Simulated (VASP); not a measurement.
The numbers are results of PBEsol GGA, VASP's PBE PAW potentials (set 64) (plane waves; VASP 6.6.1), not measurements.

VASP ran on this input.

File KPOINTS:
```
k-points along high-symmetry lines
15
Line-mode
Reciprocal
  0.000000   0.000000   0.000000 ! GAMMA
  0.500000   0.000000   0.500000 ! X

  0.500000   0.000000   0.500000 ! X
  0.625000   0.250000   0.625000 ! U

  0.375000   0.375000   0.750000 ! K
  0.000000   0.000000   0.000000 ! GAMMA

  0.000000   0.000000   0.000000 ! GAMMA
  0.500000   0.500000   0.500000 ! L

  0.500000   0.500000   0.500000 ! L
  0.500000   0.250000   0.750000 ! W

  0.500000   0.250000   0.750000 ! W
  0.500000   0.000000   0.500000 ! X
```

**POSCAR**
```
Fe
1.7002580
  0.0000000000   0.9999999868   0.9999999868
  0.9999999868   0.0000000000   0.9999999868
  0.9999999868   0.9999999868   0.0000000000
Fe
1
Cart
  0.0000000000   0.0000000000   0.0000000000
```

INCAR:
```
ALGO  =  Normal   ! blocked Davidson
GGA  =  PS   ! PBEsol
LMAXMIX  =  4
LREAL  =  .FALSE.
LCHARG  =  .FALSE.
ISMEAR  =  0   ! Gaussian
ICHARG  =  11
LASPH  =  .TRUE.
EDIFF  =  1E-7   ! SCF stop (eV)
LWAVE  =  .FALSE.
SIGMA  =  0.05
PREC  =  Accurate
SYSTEM  =  Fe
LORBIT  =  11   ! lm-projected
ENCUT  =  400
NELM  =  100   ! most electronic steps
```

POTCAR, in this order: Fe (PBE.64 set). Program: vasp_std. Read from the step before: CHGCAR.

The resulting files:

### OSZICAR
```
       N       E                     dE             d eps       ncg     rms          rms(c)
DAV:   1     0.912274609347E+01    0.91227E+01   -0.38971E+03  1472   0.112E+03
DAV:   2    -0.931980781909E+01   -0.18443E+02   -0.17336E+02  1504   0.123E+02
DAV:   3    -0.942998696434E+01   -0.11018E+00   -0.11013E+00  1992   0.128E+01
DAV:   4    -0.943038935693E+01   -0.40239E-03   -0.40238E-03  1768   0.552E-01
DAV:   5    -0.943039248760E+01   -0.31307E-05   -0.31318E-05  1928   0.360E-02
DAV:   6    -0.943039252790E+01   -0.40299E-07   -0.40102E-07  1664   0.335E-03
   1 F= -.94303925E+01 E0= -.94293770E+01  d E =-.203098E-02
```

### OUTCAR
```
 val. band max:        7.2627917664   @ k =   0.5000   0.5000   0.5000

 cond. band min:       7.2976379371   @ k =   0.5000   0.1607   0.6607



 k-point     1 :       0.0000    0.0000    0.0000
  band No.  band energies     occupation
      1      -2.0126      2.00000
      2       5.3567      2.00000
      3       5.3567      2.00000
      4       5.3567      2.00000
      5       7.0203      2.00000
      6       7.0203      2.00000
      7      30.7522      0.00000
      8      36.5155      0.00000

 k-point     2 :       0.0357    0.0000    0.0357
  band No.  band energies     occupation
      1      -1.9373      2.00000
      2       5.3170      2.00000
      3       5.3851      2.00000
      4       5.3851      2.00000
      5       6.9832      2.00000
      6       7.0335      2.00000
      7      30.7067      0.00000
      8      36.0193      0.00000

 k-point     3 :       0.0714    0.0000    0.0714
  band No.  band energies     occupation
      1      -1.7137      2.00000
      2       5.2008      2.00000
      3       5.4697      2.00000
      4       5.4697      2.00000
      5       6.8753      2.00000
      6       7.0726      2.00000
      7      30.5835      0.00000
      8      34.9223      0.00000

 k-point     4 :       0.1071    0.0000    0.1071
  band No.  band energies     occupation
      1      -1.3496      2.00000
      2       5.0168      2.00000
      3       5.6091      2.00000
      4       5.6091      2.00000
      5       6.7068      2.00000
      6       7.1358      1.99999
      7      30.4125      0.00000
      8      33.6774      0.00000

 k-point     5 :       0.1429    0.0000    0.1429
  band No.  band energies     occupation
      1      -0.8596      2.00000
      2       4.7778      2.00000
      3       5.8012      2.00000
      4       5.8012      2.00000
      5       6.4966      2.00000
      6       7.2205      1.96131
      7      30.2250      0.00000
      8      32.4264      0.00000
...
```

The density is held fixed in this step, so its total energy and stress have no physical meaning.

The structure comes from a measured Fe entry (Fm-3m) of the Crystallography Open Database, whose conditions weren't checked. It was relaxed first, which changed the volume by -17 %. The run is not spin-polarised, so no magnetic state was tried.
